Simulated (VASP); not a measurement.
Energy against volume of TlBr (CsCl type). All values below come from revPBE GGA, VASP's PBE PAW potentials (set 64) (plane waves; VASP). Run with 520 eV cut-off, 6×6×6 Γ-centred mesh, Gaussian smearing of 0.050 eV, potentials Tl_d Br.

```tsv
V (Å³/atom)	E (eV/atom)
33.826	-2.52208
34.906	-2.52716
35.985	-2.52872
37.065	-2.52739
```

Question: Fit these four points and predict the energy of the run at 38.144 Å³/atom.

Answer: A cubic in V^(−2/3), the third-order Birch-Murnaghan form, passes through the four points with V0 = 35.99 Å³/atom and B0 = 14 GPa, and gives -2.5237 eV/atom there. The run gave -2.5236 eV/atom, +0.0 meV/atom from the fit; all five points give B0 = 14 GPa.

The compound is TlBr in the CsCl type structure. It was relaxed first, which changed the volume by +13 %.
